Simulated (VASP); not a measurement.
Level of theory: PBE GGA, VASP's PBE PAW potentials (set 64) (plane waves; VASP 6.6.1).

The input files of a VASP run:

### KPOINTS
```
k-points along high-symmetry lines
15
Line-mode
Reciprocal
  0.000000   0.000000   0.000000 ! GAMMA
 -0.500000  -0.500000   0.000000 ! X

 -0.500000  -0.500000   0.000000 ! X
 -0.375000  -0.375000   0.250000 ! U

 -0.375000  -0.000000   0.375000 ! K
  0.000000   0.000000   0.000000 ! GAMMA

  0.000000   0.000000   0.000000 ! GAMMA
 -0.000000  -0.000000   0.500000 ! L

 -0.000000  -0.000000   0.500000 ! L
 -0.500000  -0.250000   0.250000 ! W

 -0.500000  -0.250000   0.250000 ! W
 -0.500000  -0.500000   0.000000 ! X
```

**POSCAR**
```
HgS
1
    0.0000000000     3.0002722793     3.0002722793
    3.0002722793     0.0000000000     3.0002722793
    3.0002722793     3.0002722793     0.0000000000
Hg S
1 1
Direct
  0.0000000000   0.0000000000   0.0000000000
  0.2500000000   0.2500000000   0.2500000000
```

**INCAR**
```
PREC = Accurate
LMAXMIX = 6
EDIFF = 1E-6   # SCF stop (eV)
NELM = 100   # most electronic steps
ICHARG = 11
LWAVE = .False.
ISMEAR = 0   # Gaussian
LASPH = .True.   # aspherical one-centre terms
ENCUT = 520
LREAL = .False.   # projection in real space or not
ALGO = Normal   # blocked Davidson
LCHARG = .False.
SIGMA = 0.05   # width (eV)
SYSTEM = HgS
GGA = PE
```

POTCAR, in this order: Hg S (PBE.64 set). Program: vasp_std. Read from the step before: CHGCAR.

Output

### OUTCAR
```
 ion  position               nearest neighbor table
   1  0.000  0.000  0.000-   2 2.60   2 2.60   2 2.60   2 2.60
   2  0.250  0.250  0.250-   1 2.60   1 2.60   1 2.60   1 2.60
  LATTYP: Found a face centered cubic cell.
 ALAT       =     6.0005445586
 Subroutine PRICEL returns:
 Original cell was already a primitive cell.
 Subroutine GETGRP returns: Found 24 space group operations
The static configuration has the point symmetry T_d .
The dynamic configuration has the point symmetry T_d .
 Subroutine INISYM returns: Found 24 space group operations
   k-points           NKPTS =     90   k-points in BZ     NKDIM =     90   number of bands    NBANDS=     13
   number of dos      NEDOS =    301   number of ions     NIONS =      2
   total plane-waves  NPLWV =  32768
   dimension x,y,z NGX =    32 NGY =   32 NGZ =   32
   dimension x,y,z NGXF=    64 NGYF=   64 NGZF=   64
   ions per type =               1   1
   PREC   = accura    normal or accurate (medium, high low for compatibility)
   ISTART =      0    job   : 0-new  1-cont  2-samecut
   ICHARG =     11    charge: 1-file 2-atom 10-const
   ISPIN  =      1    spin polarized calculation?
   LNONCOLLINEAR =      F non collinear calculations
   LSORBIT =      F    spin-orbit coupling
   INIWAV =      1    electr: 0-lowe 1-rand  2-diag
   ENCUT  =  520.0 eV  38.22 Ry    6.18 a.u.   7.89  7.89  7.89*2*pi/ulx,y,z
   NELM   =    100;   NELMIN=  2; NELMDL= -5     # of ELM steps
   EDIFF  = 0.1E-05   stopping-criterion for ELM
   LREAL  =      F    real-space projection
   NLSPLINE    = F    spline interpolate recip. space projectors
   LMAXMIX     =    6 max onsite mixed and CHGCAR
   VOSKOWN=      0    Vosko Wilk Nusair interpolation
   EDIFFG = 0.1E-04   stopping-criterion for IOM
   NSW    =      0    number of steps for IOM
   NBLOCK =      1;   KBLOCK =      1    inner block; outer block
   IBRION =     -1    ionic relax: 0-MD 1-quasi-New 2-CG
   NFREE  =      0    steps in history (QN), initial steepest desc. (CG)
   ISIF   =      2    stress and relaxation
   ISYM   =      2    0-nonsym 1-usesym 2-fastsym
   TEIN   =    0.0    initial temperature
   TEBEG  =    0.0;   TEEND  =   0.0 temperature during run
   SMASS  =  -3.00    Nose mass-parameter (am)
   PSTRESS=    0.0 pullay stress
   NELECT =      18.0000    total number of electrons
   EFERMI =   0.00;   METHOD = LEGACY
   ISMEAR =     0;   SIGMA  =   0.05  broadening in eV -4-tet -1-fermi 0-gaus
   IALGO  =     38    algorithm
   LDIAG  =      T    sub-space diagonalisation (order eigenvalues)
   IMIX   =      4    mixing-type and parameters
     AMIX     =   0.40;   BMIX     =  1.00
     AMIX_MAG =   1.60;   BMIX_MAG =  1.00
     AMIN     =   0.10
   GGA     = PE    functional components
   VOSKOWN =     0    Vosko Wilk Nusair interpolation
   LHFCALC =     F    Hartree Fock is set to
   LHFONE  =     F    Hartree Fock one center treatment
   AEXX    =    0.0000 exact exchange contribution
   IVDW    =     0    specifies the selected vdW correction
   LEPSILON=     F    determine dielectric tensor
   LRPA    =     F    only Hartree local field effects (RPA)
  energy-cutoff  :      520.00
  volume of cell :       54.01
      direct lattice vectors                 reciprocal lattice vectors
     0.000000000  3.000272279  3.000272279    -0.166651541  0.166651541  0.166651541
     3.000272279  0.000000000  3.000272279     0.166651541 -0.166651541  0.166651541
     3.000272279  3.000272279  0.000000000     0.166651541  0.166651541 -0.166651541
 k-point     1 :   0.0000 0.0000 0.0000  plane waves:    1459
 k-point     2 :  -0.0357-0.0357 0.0000  plane waves:    1455
 k-point     3 :  -0.0714-0.0714 0.0000  plane waves:    1447
 k-point     4 :  -0.1071-0.1071 0.0000  plane waves:    1443
 k-point     5 :  -0.1429-0.1429 0.0000  plane waves:    1439
 k-point     6 :  -0.1786-0.1786 0.0000  plane waves:    1447
 k-point     7 :  -0.2143-0.2143 0.0000  plane waves:    1459
 k-point     8 :  -0.2500-0.2500 0.0000  plane waves:    1475
 k-point     9 :  -0.2857-0.2857 0.0000  plane waves:    1451
 k-point    10 :  -0.3214-0.3214 0.0000  plane waves:    1447
...
```

### OSZICAR
```
       N       E                     dE             d eps       ncg     rms          rms(c)
DAV:   1     0.114918399704E+03    0.11492E+03   -0.88699E+03  2348   0.124E+03
DAV:   2     0.109727454374E+01   -0.11382E+03   -0.10808E+03  2680   0.288E+02
DAV:   3    -0.379355371292E+01   -0.48908E+01   -0.48464E+01  2765   0.601E+01
DAV:   4    -0.383380439541E+01   -0.40251E-01   -0.40037E-01  2670   0.554E+00
DAV:   5    -0.383438130226E+01   -0.57691E-03   -0.57689E-03  2800   0.659E-01
DAV:   6    -0.383439359705E+01   -0.12295E-04   -0.12295E-04  2765   0.905E-02
DAV:   7    -0.383439391970E+01   -0.32265E-06   -0.32262E-06  2780   0.138E-02
   1 F= -.38343939E+01 E0= -.38327562E+01  d E =-.327546E-02
```

### OUTCAR
```
 val. band max:        1.3920977843   @ k =   0.0000   0.0000   0.0000

 cond. band min:       1.5248161014   @ k =   0.0000   0.0000   0.0357



 k-point     1 :       0.0000    0.0000    0.0000
  band No.  band energies     occupation
      1     -11.3435      2.00000
      2      -5.2632      2.00000
      3      -5.2632      2.00000
      4      -5.2632      2.00000
      5      -4.4996      2.00000
      6      -4.4996      2.00000
      7       0.8464      2.00000
      8       1.3921      1.50399
      9       1.3921      1.50399
     10       1.3921      1.50398
     11       7.5205      0.00000
     12       7.5205      0.00000
     13       7.5205      0.00000

 k-point     2 :      -0.0357   -0.0357    0.0000
  band No.  band energies     occupation
      1     -11.3362      2.00000
      2      -5.2634      2.00000
      3      -5.2580      2.00000
      4      -5.2580      2.00000
      5      -4.5019      2.00000
      6      -4.4980      2.00000
      7       0.6633      2.00000
      8       1.3622      1.87283
      9       1.3622      1.87283
     10       1.5832      0.00000
     11       7.4288      0.00000
     12       7.5559      0.00000
     13       7.5559      0.00000

 k-point     3 :      -0.0714   -0.0714    0.0000
  band No.  band energies     occupation
      1     -11.3146      2.00000
      2      -5.2637      2.00000
      3      -5.2425      2.00000
      4      -5.2425      2.00000
      5      -4.5085      2.00000
      6      -4.4933      2.00000
      7       0.3461      2.00000
      8       1.2754      1.99993
      9       1.2754      1.99993
     10       1.9229      0.00000
     11       7.1906      0.00000
     12       7.6603      0.00000
     13       7.6603      0.00000

 k-point     4 :      -0.1071   -0.1071    0.0000
  band No.  band energies     occupation
      1     -11.2795      2.00000
      2      -5.2629      2.00000
      3      -5.2170      2.00000
      4      -5.2170      2.00000
...
```

The density is held fixed in this step, so its total energy and stress have no physical meaning. Unless said otherwise, spin-orbit coupling is left out, though it shifts the bands of the heavy elements here.

The compound is HgS in the zinc blende structure, metacinnabar; cinnabar is the stable form. It was relaxed first, which changed the volume by +8 %.
